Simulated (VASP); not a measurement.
**A VASP 6.6.1 single-point calculation on SrTiO$_{3}$**

INCAR

```
NSW = 0
LWAVE = .FALSE.
IBRION = -1
EDIFF = 1E-7
LCHARG = .FALSE.
PREC = Accurate
GGA = PE
ISIF = 2
LASPH = .TRUE.
NBANDS = 28
NELM = 74
SIGMA = 3
LREAL = .FALSE.
ENCUT = 520
ISMEAR = -1
```

KPOINTS

```
KPOINTS created by Atomic Simulation Environment
0
Gamma
6 6 6
0 0 0
```

POSCAR

```
Sr Ti O
 1.0000000000000000
     4.0240570466000003    0.0000000000000000    0.0000000000000000
     0.0000000000000000    4.0240570466000003    0.0000000000000000
     0.0000000000000000    0.0000000000000000    3.8422348202999999
 Sr  Ti  O
   1   1   3
Cartesian
  0.0000000000000000  0.0000000000000000  0.0000000000000000
  2.0120285233000001  2.0120285233000001  1.9211174101500004
  2.0120285233000001  2.0120285233000001  0.0000000000000000
  2.0120285233000001  0.0000000000000000  1.9211174101500004
  0.0000000000000000  2.0120285233000001  1.9211174101500004
```

The recommended PBE PAW datasets give the neutral cell 40 valence electrons.

Command

```
mpirun -np 1 vasp_std
```

OSZICAR

```
N       E                     dE             d eps       ncg     rms          rms(c)
DAV:   1     0.418409906457E+03    0.41841E+03   -0.21361E+04  2240   0.158E+03
DAV:   2    -0.161415681492E+02   -0.43455E+03   -0.41538E+03  2528   0.438E+02
DAV:   3    -0.615953562611E+02   -0.45454E+02   -0.44434E+02  3032   0.135E+02
DAV:   4    -0.645111928842E+02   -0.29158E+01   -0.28643E+01  3448   0.271E+01
DAV:   5    -0.646660485148E+02   -0.15486E+00   -0.15227E+00  3048   0.422E+00    0.212E+01
DAV:   6    -0.628080965677E+02    0.18580E+01   -0.20202E+01  3228   0.368E+01    0.122E+01
DAV:   7    -0.621519271706E+02    0.65617E+00   -0.51288E+00  2996   0.210E+01    0.891E+00
DAV:   8    -0.621482286258E+02    0.36985E-02   -0.35678E-01  2976   0.441E+00    0.199E+00
DAV:   9    -0.621538301003E+02   -0.56015E-02   -0.89548E-02  3068   0.156E+00    0.354E-01
DAV:  10    -0.621562381753E+02   -0.24081E-02   -0.33216E-02  3416   0.499E-01    0.216E-01
...
DAV:  66    -0.621608413200E+02   -0.22828E-06   -0.22849E-06  1156   0.343E-04    0.340E-04
DAV:  67    -0.621608415388E+02   -0.21881E-06   -0.21913E-06  1156   0.158E-04    0.346E-04
DAV:  68    -0.621608417502E+02   -0.21133E-06   -0.21161E-06  1156   0.117E-04    0.383E-04
DAV:  69    -0.621608419529E+02   -0.20269E-06   -0.20295E-06  1156   0.861E-05    0.373E-04
DAV:  70    -0.621608421494E+02   -0.19654E-06   -0.19673E-06  1156   0.791E-05    0.399E-04
DAV:  71    -0.621608423525E+02   -0.20315E-06   -0.20298E-06  1156   0.741E-05    0.403E-04
DAV:  72    -0.621608425496E+02   -0.19702E-06   -0.19701E-06  1156   0.724E-05    0.417E-04
DAV:  73    -0.621608427300E+02   -0.18046E-06   -0.17991E-06  1156   0.701E-05    0.423E-04
DAV:  74    -0.621608428974E+02   -0.16734E-06   -0.16741E-06  1156   0.679E-05
   1 F= -.62160843E+02 E0= -.39696533E+02  d E =-.449286E+02
```

Standard output (part)

```
POSCAR found type information on POSCAR SrTiO
 POSCAR found :  3 types and       5 ions
 LDA part: xc-table for (Slater+PW92), standard interpolation
 POSCAR, INCAR and KPOINTS ok, starting setup
 WAVECAR not read
 entering main loop
|     The electronic self-consistency was not achieved in the given           |
|     number of steps (NELM). The forces and other quantities evaluated       |
|     might not be reliable so examine the results carefully. If you find     |
|     spurious results, we suggest increasing NELM, if you were close to      |
|     convergence or switching to a different ALGO or adjusting the           |
|     density mixing parameters otherwise.                                    |
|     Your highest band is occupied at some k-points! Unless you are          |
|     performing a calculation for an insulator or semiconductor, without     |
|     unoccupied bands, you have included TOO FEW BANDS!! Please increase     |
|     the parameter NBANDS in file INCAR to ensure that the highest band      |
|     is unoccupied at all k-points. It is always recommended to include      |
|     a few unoccupied bands to accelerate the convergence of                 |
|     molecular-dynamics runs (even for insulators or semiconductors),        |
|     since the presence of unoccupied bands improves wavefunction            |
|     prediction and helps to suppress 'band-crossings'.                      |
```

It didn't converge.

The fault: smearing far too wide.

The run took about 3.9 min on one core of a shared host (Intel Xeon Platinum 8488C) and held 0.22 GiB at most.
